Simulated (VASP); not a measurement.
Write the native input for VASP 6.6.1 that does the following.

```
Task                   : single point
Functional             : PBE
Dispersion             : D3(BJ)
Potentials or basis    : VASP PAW PBE potentials, release 64 (B, Bi_d, H)
Cutoff                 : 520 eV
k mesh                 : 9 × 9 × 1
Occupations            : gaussian, width 0.02 eV
Spin                   : no spin polarisation
Dipole correction      : yes
Further INCAR settings : ALGO = Normal; EDIFF = 1e-06; NBANDS = 18
```

The structure of BiBH2 lies in POSCAR:

```
BiBH2
1.0
    3.8977541878      0.0000000000      0.0000000000
   -1.9488770939      3.3755541444      0.0000000000
    0.0000000000      0.0000000000     32.0000000000
B Bi H
1 1 2
Direct
    0.3333333333      0.6666666667      0.5098563335
    0.6666666667      0.3333333333      0.4893688621
    0.3333333333      0.6666666667      0.5475231939
    0.6666666667      0.3333333333      0.4332516107
```

The cell was built by a generator and needn't be a form met in nature.

One way to write it, as run:

INCAR

```
PREC = Accurate
ENCUT = 520
EDIFF = 1E-6
ISMEAR = 0
SIGMA = 0.02
LREAL = F
LASPH = T
NELM = 100
ALGO = Normal
ISIF = 2
LWAVE = F
LCHARG = T
LDIPOL = T
IDIPOL = 3
DIPOL = 0.5 0.5 0.495
GGA = PE
IVDW = 12
LELF = T
LVHAR = T
LVACPOTAV = T
NBANDS = 18
```

KPOINTS

```
Automatic mesh
0
Gamma
  9 9 1
```

Potentials or basis: VASP PAW PBE potentials, release 64 (B, Bi_d, H).

Command:

```sh
$ cat potpaw_PBE.64/B/POTCAR potpaw_PBE.64/Bi_d/POTCAR potpaw_PBE.64/H/POTCAR > POTCAR
$ mpirun -np 1 vasp_std > vasp.out
```

It gave:

```
Largest force                          : 0.014 eV/Å
Band gap on the k mesh                 : 1.39 eV, direct
Dispersion energy per atom             : -0.092 eV
Ionisation potential of the upper face : 4.65 eV
```

Caveat: spin-orbit coupling is left out, which as a rule narrows the gap of such compounds by several tenths of an eV.

Run time: 110 s on 1 thread of AMD EPYC 9R45 96-Core Processor (Zen 5) (shared host), peak memory 0.51 GiB.
